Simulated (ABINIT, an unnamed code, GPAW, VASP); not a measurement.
**Code comparison for Bi (P-1, 2 atoms in the cell)**

Self-consistent single point, at a second geometry (atoms moved at random). First geometry:

```
CELL_PARAMETERS angstrom
      4.16582    -2.27500     0.00000
      4.16582     2.27500     0.00000
      2.92342     0.00000     3.73943
ATOMIC_POSITIONS crystal
  Bi 0.23400 0.23400 0.23400
  Bi 0.76600 0.76600 0.76600
```

Second geometry:
```yaml
crystal:
  lattice:
    - [4.16582, -2.27500, 0.00000]
    - [4.16582, 2.27500, 0.00000]
    - [2.92342, 0.00000, 3.73943]
  atoms:
    - { symbol: Bi, position: [0.23781, 0.22924, 0.23817] }
    - { symbol: Bi, position: [0.76219, 0.77076, 0.76183] }
```

Shared settings, as the unnamed code writes them: kpoints.mp_grid.grid = 6 6 6; scf.occupations.method = fermi_dirac; scf.occupations.width = 0.1 eV. Potentials and cutoffs stand in the table.

```tsv
code	model	ΔF from the first geometry (meV/atom)	pressure (GPa)	largest force (eV/Å)	cutoff
unnamed code	PBE, default PAW files	0.9	1.38	0.095	default
GPAW	PBE, GPAW PAW datasets PBE (gpaw-data 1.0.1)	1.2	1.30	0.097	550 eV
ABINIT	PBE, norm-conserving pseudopotentials (PseudoDojo nc-sr-05 PBE standard)	0.8	1.30	0.094	66 Ry
VASP	PBE, VASP's PBE PAW potentials (set 64)	0.8	0.91	0.095	300 eV
```

On the unnamed code's run: spin-orbit coupling is off.

The spread over the programs that give each value: ΔF from the first geometry within 0.4 meV/atom; pressure within 0.47 GPa; largest force within 0.003 eV/Å.

The unnamed code's pressure is given at a fixed set of plane waves, as the other plane-wave codes print theirs.

VASP's run is marked for a possible Pulay error in its stress at this cutoff; no cutoff test was made.

The starting cell has typed, rounded lattice constants, without a prior relaxation at this level. For this run, on top of that: atoms moved at random.

Left out of this page: Quantum ESPRESSO, CP2K, Elk, FLEUR and SIESTA (not drawn, or without a comparable value).

Keys are those of the unnamed code.
